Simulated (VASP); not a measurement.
# CoSn: cell size against the level of theory, part 3 of 6

Aim: relax CoSn at several levels and hold each cell against experiment. The start is a computed cell from the Materials Project.

VASP 6.6.1, plane waves and PAW; the level of theory is named at each step.

So far. Step 3 (Magnetic start: antiferromagnetic within the cell): The energy lies +0.0 meV an atom from the first pattern, and both runs end without moments, so a difference comes from cell, mesh or thresholds alone. The moments fall under 0.1 μB, and the mesh shows no gap. Step 4 (Magnetic start: antiferromagnetic, q = (0, 0, 1/2)): The energy lies +0.0 meV an atom from the first pattern, and both runs end without moments, so a difference comes from cell, mesh or thresholds alone.

**5. Magnetic start: antiferromagnetic, q = (1/2, 1/2, 1/2)**

Level of this step: LDA, spin-polarised from an antiferromagnetic start; plane waves and PAW (Co, Sn_d) (VASP).

Next, a pattern with opposite moments, which needs a doubled cell; q is given in the reciprocal vectors of the primitive cell.

The input, INCAR:

```
SYSTEM = CoSn
PREC = Accurate
ENCUT = 400
EDIFF = 1E-06
NELM = 100
ISMEAR = -1
SIGMA = 0.05
LREAL = .FALSE.
ALGO = Normal
GGA = CA
NBANDS = 91
ISPIN = 2
MAGMOM = 2 -2 2 -2 2 -2 0 0 0 0 0 0
LASPH = .TRUE.
LMAXMIX = 4
LORBIT = 11
LWAVE = .FALSE.
LCHARG = .FALSE.
KPAR = 8
ISIF = 2
```

The input, POSCAR:

```
CoSn
1.0
    2.6230199638      4.5432038466      0.0000000000
    5.2460399276      0.0000000000      4.1875903000
    5.2460399276      0.0000000000     -4.1875903000
Co Sn
6 6
Direct
    0.5000000000      0.7500000000      0.7500000000
    0.5000000000      0.2500000000      0.2500000000
    0.5000000000      0.0000000000      0.0000000000
    0.5000000000      0.5000000000      0.5000000000
    0.0000000000      0.2500000000      0.2500000000
    0.0000000000      0.7500000000      0.7500000000
    0.3333333300      0.4166666700      0.9166666700
    0.3333333300      0.9166666700      0.4166666700
    0.6666666700      0.0833333300      0.5833333300
    0.6666666700      0.5833333300      0.0833333300
    0.0000000000      0.0000000000      0.0000000000
    0.0000000000      0.5000000000      0.5000000000
```

The input, KPOINTS:

```
Automatic mesh
0
Gamma
5 5 5
0 0 0
```

The projector-augmented-wave data sets are Co and Sn_d (PBE family, release 64).

Run with:

```
mpirun -np 8 vasp_std
```

The program printed:

```text
[... set-up lines as in an earlier step ...]
 entering main loop
       N       E                     dE             d eps       ncg     rms          rms(c)
DAV:   1     0.145080048454E+04    0.14508E+04   -0.49607E+04 10036   0.209E+03
DAV:   2     0.203077602506E+03   -0.12477E+04   -0.11980E+04  9828   0.583E+02
DAV:   3    -0.632741653127E+02   -0.26635E+03   -0.25209E+03  9928   0.233E+02
DAV:   4    -0.833488721490E+02   -0.20075E+02   -0.19716E+02 11117   0.737E+01
DAV:   5    -0.839154498519E+02   -0.56658E+00   -0.56551E+00 11580   0.123E+01    0.259E+01
DAV:   6    -0.910106667057E+02   -0.70952E+01   -0.74499E+01 11309   0.620E+01    0.301E+01
DAV:   7    -0.787410230743E+02    0.12270E+02   -0.42394E+01 11075   0.508E+01    0.804E+00
DAV:   8    -0.817290692289E+02   -0.29880E+01   -0.11717E+01 12874   0.329E+01    0.201E+01
DAV:   9    -0.785029304347E+02    0.32261E+01   -0.45482E+00 11092   0.277E+01    0.320E+00
DAV:  10    -0.784880458889E+02    0.14885E-01   -0.92406E-01 11675   0.538E+00    0.113E+00
DAV:  11    -0.784905572116E+02   -0.25113E-02   -0.88575E-02 10545   0.188E+00    0.699E-01
DAV:  12    -0.784884064906E+02    0.21507E-02   -0.74885E-03 13270   0.762E-01    0.265E-01
DAV:  13    -0.784881106671E+02    0.29582E-03   -0.19332E-03 12556   0.367E-01    0.796E-02
DAV:  14    -0.784881501939E+02   -0.39527E-04   -0.53538E-04 10783   0.162E-01    0.388E-02
DAV:  15    -0.784881491238E+02    0.10701E-05   -0.37082E-05 10924   0.461E-02    0.138E-02
DAV:  16    -0.784881491748E+02   -0.50984E-07   -0.56186E-06  9780   0.128E-02
   1 F= -.78488149E+02 E0= -.78463835E+02  d E =-.486285E-01  mag=    -0.0000
```

The job ended after 92 s (8 MPI ranks of Intel Xeon 6975P-C (Granite Rapids), shared host; peak memory 4.3 GiB; 9.8 min of CPU time).

OUTCAR, selected parts (step 5):

```text
   k-points           NKPTS =     27   k-points in BZ     NKDIM =     27   number of bands    NBANDS=     91

   ENCUT  =  400.0 eV  29.40 Ry    5.42 a.u.   8.55 10.95 10.95*2*pi/ulx,y,z

   NELECT =     138.0000    total number of electrons

 E-fermi :   9.8158

 spin component 1
 k-point     1 :       0.0000    0.0000    0.0000
  band No.  band energies     occupation
    ...
     66       9.3783      0.99984
     67       9.3840      0.99982
     68       9.3927      0.99979
     69       9.3958      0.99977
     70       9.6784      0.93971
     71      10.2371      0.00022
     72      10.2902      0.00008
     73      10.4243      0.00001
     74      11.0788      0.00000
     75      11.1889      0.00000
    ...

 k-point     2 :       0.2000    0.0000    0.0000
  band No.  band energies     occupation
    ...
     66       9.3484      0.99991
     67       9.3872      0.99981
     68       9.4711      0.99899
     69       9.6730      0.94556
     70       9.6793      0.93877
     71      10.3312      0.00003
     72      10.6310      0.00000
     73      10.8526      0.00000
     74      11.4119      0.00000
     75      11.7804      0.00000
    ...

  Total       -7.2681143     -7.2783832     -7.4779441     -0.0088931     -0.0000000      0.0000000
  in kB      -58.3370331    -58.4194551    -60.0212179     -0.0713796     -0.0000000      0.0000000
  external PRESSURE =     -58.9259020 kB  Pullay stress =       0.0000000 kB

 POSITION                                       TOTAL-FORCE (eV/Angst)
 -----------------------------------------------------------------------------------
      9.18057      2.27160      0.00000        -0.000007     -0.000001      0.000000
      3.93453      2.27160      0.00000        -0.000007     -0.000001      0.000000
      1.31151      2.27160      0.00000        -0.000002     -0.000003      0.000000
      6.55755      2.27160      0.00000        -0.000002     -0.000003      0.000000
      2.62302      0.00000      0.00000         0.000003     -0.000007      0.000000
      7.86906      0.00000      0.00000         0.000003     -0.000007      0.000000
      7.86906      1.51440     -2.09380        -0.000684      0.000386      0.000000
      7.86906      1.51440      2.09380        -0.000684      0.000386      0.000000
      5.24604      3.02880     -2.09380         0.000676     -0.000399      0.000000
      5.24604      3.02880      2.09380         0.000676     -0.000399      0.000000
      0.00000      0.00000      0.00000         0.000014      0.000024      0.000000
      5.24604      0.00000      0.00000         0.000014      0.000024      0.000000
 -----------------------------------------------------------------------------------
    total drift:                               -0.000014     -0.000025      0.000000

  FREE ENERGIE OF THE ION-ELECTRON SYSTEM (eV)
  ---------------------------------------------------
  free  energy   TOTEN  =       -78.4881491748 eV

  energy  without entropy=      -78.4395206607  energy(sigma->0) =      -78.46383492

 magnetization (x)
# of ion       s       p       d       tot
------------------------------------------
    1       -0.000  -0.000  -0.000  -0.000
    2        0.000   0.000   0.000   0.000
    3       -0.000  -0.000  -0.000  -0.000
    4        0.000   0.000   0.000   0.000
    5       -0.000  -0.000  -0.000  -0.000
    6        0.000   0.000   0.000   0.000
    7        0.000   0.000   0.000   0.000
    8        0.000   0.000   0.000   0.000
    9        0.000   0.000   0.000   0.000
   10        0.000   0.000   0.000   0.000
   11       -0.000   0.000   0.000  -0.000
   12        0.000  -0.000  -0.000   0.000
--------------------------------------------------
tot          0.000   0.000   0.000   0.000

[... 15 further parts left out ...]
```

At this level the cell is under a tension of 5.9 GPa, so at these settings it is away from equilibrium.

This step gave:

```yaml
scf_cycles: 16
irreducible_k_points: 27
symmetry_operations: 4
free_energy_toten: -78.4881 eV
energy_at_zero_smearing: -78.4638 eV
fermi_energy: 9.816 eV
pressure: -5.893 GPa
```

The energy lies -6.6 meV an atom from the first pattern, and both runs end without moments, so a difference comes from cell, mesh or thresholds alone. The moments fall under 0.1 μB, and the mesh shows no gap.

**6. Magnetic start: antiferromagnetic, q = (1/2, 1/2, 0)**

Next, a pattern with opposite moments, which needs a doubled cell; q is given in the reciprocal vectors of the primitive cell.

INCAR is that of step 5.

The input, POSCAR:

```
CoSn
1.0
   10.4920798552      0.0000000000      0.0000000000
    2.6230199638      4.5432038466      0.0000000000
    0.0000000000      0.0000000000      4.1875903000
Co Sn
6 6
Direct
    0.7500000000      0.5000000000      0.0000000000
    0.2500000000      0.5000000000      0.0000000000
    0.0000000000      0.5000000000      0.0000000000
    0.5000000000      0.5000000000      0.0000000000
    0.2500000000      0.0000000000      0.0000000000
    0.7500000000      0.0000000000      0.0000000000
    0.1666666700      0.3333333300      0.5000000000
    0.6666666700      0.3333333300      0.5000000000
    0.8333333300      0.6666666700      0.5000000000
    0.3333333300      0.6666666700      0.5000000000
    0.0000000000      0.0000000000      0.0000000000
    0.5000000000      0.0000000000      0.0000000000
```

The input, KPOINTS:

```
Automatic mesh
0
Gamma
5 5 6
0 0 0
```

Run with:

```
mpirun -np 8 vasp_std
```

The program printed:

```text
[... set-up lines as in an earlier step ...]
 entering main loop
       N       E                     dE             d eps       ncg     rms          rms(c)
DAV:   1     0.145533824619E+04    0.14553E+04   -0.49613E+04 13443   0.209E+03
DAV:   2     0.204450520759E+03   -0.12509E+04   -0.12001E+04 13104   0.585E+02
DAV:   3    -0.630428480749E+02   -0.26749E+03   -0.25295E+03 13228   0.234E+02
DAV:   4    -0.831799201895E+02   -0.20137E+02   -0.19787E+02 14699   0.738E+01
DAV:   5    -0.837483760929E+02   -0.56846E+00   -0.56736E+00 15525   0.123E+01    0.263E+01
DAV:   6    -0.910016875333E+02   -0.72533E+01   -0.71484E+01 15064   0.620E+01    0.299E+01
DAV:   7    -0.789033469176E+02    0.12098E+02   -0.44174E+01 14841   0.549E+01    0.104E+01
DAV:   8    -0.848320750408E+02   -0.59287E+01   -0.19246E+01 16788   0.450E+01    0.273E+01
DAV:   9    -0.783629748202E+02    0.64691E+01   -0.71547E+00 14892   0.334E+01    0.325E+00
DAV:  10    -0.784360505775E+02   -0.73076E-01   -0.13920E+00 14649   0.532E+00    0.196E+00
DAV:  11    -0.784293280310E+02    0.67225E-02   -0.11032E-01 15310   0.307E+00    0.140E+00
DAV:  12    -0.784253083577E+02    0.40197E-02   -0.27174E-02 16473   0.166E+00    0.445E-01
DAV:  13    -0.784252680635E+02    0.40294E-04   -0.86772E-03 15547   0.630E-01    0.154E-01
DAV:  14    -0.784253003803E+02   -0.32317E-04   -0.14257E-03 14702   0.231E-01    0.861E-02
DAV:  15    -0.784252864152E+02    0.13965E-04   -0.20279E-04 16919   0.105E-01    0.431E-02
DAV:  16    -0.784252967302E+02   -0.10315E-04   -0.67893E-05 14692   0.454E-02    0.259E-02
DAV:  17    -0.784252963940E+02    0.33613E-06   -0.97781E-06 14706   0.235E-02
   1 F= -.78425296E+02 E0= -.78384628E+02  d E =-.813372E-01  mag=     0.0000
```

Run time: 2 min. Hardware: 8 MPI ranks; peak memory 5.1 GiB.

Parts of OUTCAR (step 6):

```text
   k-points           NKPTS =     36   k-points in BZ     NKDIM =     36   number of bands    NBANDS=     91

   ENCUT  =  400.0 eV  29.40 Ry    5.42 a.u.  17.11  8.55  6.83*2*pi/ulx,y,z

   NELECT =     138.0000    total number of electrons

 E-fermi :   9.7997

 spin component 1
 k-point     1 :       0.0000    0.0000    0.0000
  band No.  band energies     occupation
    ...
     63       9.3547      0.99986
     64       9.3586      0.99985
     65       9.3824      0.99976
     66       9.3913      0.99972
     67       9.3943      0.99970
     68      10.2844      0.00006
     69      10.4167      0.00000
     70      10.5212      0.00000
     71      10.8615      0.00000
     72      11.1897      0.00000
    ...

 k-point     2 :       0.2000   -0.0000    0.0000
  band No.  band energies     occupation
    ...
     63       9.3826      0.99976
     64       9.3891      0.99973
     65       9.3929      0.99971
     66       9.3982      0.99967
     67       9.4597      0.99889
     68      10.2867      0.00006
     69      10.4973      0.00000
     70      10.5010      0.00000
     71      10.5769      0.00000
     72      11.2353      0.00000
    ...

  Total       -7.3079378     -7.2907172     -7.0297901      0.0149134      0.0000000      0.0000000
  in kB      -58.6566732    -58.5184535    -56.4241398      0.1197018      0.0000000      0.0000000
  external PRESSURE =     -57.8664221 kB  Pullay stress =       0.0000000 kB

 POSITION                                       TOTAL-FORCE (eV/Angst)
 -----------------------------------------------------------------------------------
      9.18057      2.27160      0.00000        -0.000001      0.000001      0.000000
      3.93453      2.27160      0.00000        -0.000001      0.000001      0.000000
      1.31151      2.27160      0.00000         0.000005      0.000008      0.000000
      6.55755      2.27160      0.00000         0.000005      0.000008      0.000000
      2.62302      0.00000      0.00000         0.000001     -0.000001      0.000000
      7.86906      0.00000      0.00000         0.000001     -0.000001      0.000000
      2.62302      1.51440      2.09380         0.000242     -0.000136     -0.000000
      7.86906      1.51440      2.09380         0.000242     -0.000136     -0.000000
     10.49208      3.02880      2.09380        -0.000239      0.000142     -0.000000
      5.24604      3.02880      2.09380        -0.000239      0.000142     -0.000000
      0.00000      0.00000      0.00000        -0.000008     -0.000014      0.000000
      5.24604      0.00000      0.00000        -0.000008     -0.000014      0.000000
 -----------------------------------------------------------------------------------
    total drift:                               -0.000007     -0.000012     -0.000000

  FREE ENERGIE OF THE ION-ELECTRON SYSTEM (eV)
  ---------------------------------------------------
  free  energy   TOTEN  =       -78.4252963940 eV

  energy  without entropy=      -78.3439592304  energy(sigma->0) =      -78.38462781

 magnetization (x)
# of ion       s       p       d       tot
------------------------------------------
    1       -0.000  -0.000  -0.000  -0.000
    2        0.000   0.000   0.000   0.000
    3        0.000   0.000   0.001   0.001
    4       -0.000  -0.000  -0.001  -0.001
    5       -0.000  -0.000  -0.000  -0.000
    6        0.000   0.000   0.000   0.000
    7        0.000   0.000   0.000   0.000
    8       -0.000  -0.000  -0.000  -0.000
    9        0.000   0.000   0.000   0.000
   10       -0.000  -0.000  -0.000  -0.000
   11        0.000   0.000   0.000   0.000
   12       -0.000  -0.000  -0.000  -0.000
--------------------------------------------------
tot          0.000   0.000   0.000   0.000

[... 1 part as in an earlier step ...]

[... 14 further parts left out ...]
```

Numbers from this step:

```
SCF cycles              : 17
irreducible k-points    : 36
free energy (TOTEN)     : -78.4253 eV
energy at zero smearing : -78.3846 eV
Fermi energy            : 9.800 eV
pressure                : -5.787 GPa
```

The energy lies +0.0 meV an atom from the first pattern, and both runs end without moments, so a difference comes from cell, mesh or thresholds alone. The moments fall under 0.1 μB, and the mesh shows no gap.

**7. The orders side by side**

This step: collinear orders at LDA; plane waves and PAW (VASP 6.6.1).

This step runs nothing: it gathers the runs above.

Patterns, by row:

| start | atoms | energy less that of the first (meV/atom) | largest site moment (μB) | end state |
| --- | --- | --- | --- | --- |
| ferromagnetic | 6 | 0 | 0 | non-magnetic |
| antiferromagnetic within the cell | 6 | 0 | 0 | non-magnetic |
| antiferromagnetic, q = (0, 0, 1/2) | 12 | 0 | 0 | non-magnetic |
| antiferromagnetic, q = (1/2, 1/2, 1/2) | 12 | -6.6 | 0 | non-magnetic |
| antiferromagnetic, q = (1/2, 1/2, 0) | 12 | 0 | 0 | non-magnetic |

All patterns lost their moments. Runs that ended non-magnetic differ by up to 6.6 meV an atom among themselves, which can come from the unlike meshes of the cells or from a run that isn't fully settled. The session goes on with moments started at or near zero.

(Continued in part 4 of 6.)

[Lines on the potential files, build, host, timing and source positions are cut from VASP's logs without a mark.]

[Logs are printed without paths, hosts, clocks, repeated set-up lines and the standing remarks that a program may print on its own settings, such as how far it seeks lower states.]

[Hosts, paths, dates, database ids (printed as entryN), source tags and the programs' standing remarks are cut or masked in the printed files.]

[A measured line is paired with the nearest computed mode of its activity, which favours agreement.]

[In band tables of VASP the shares of atoms and orbitals are scaled to a sum of 1 inside the atoms' spheres.]
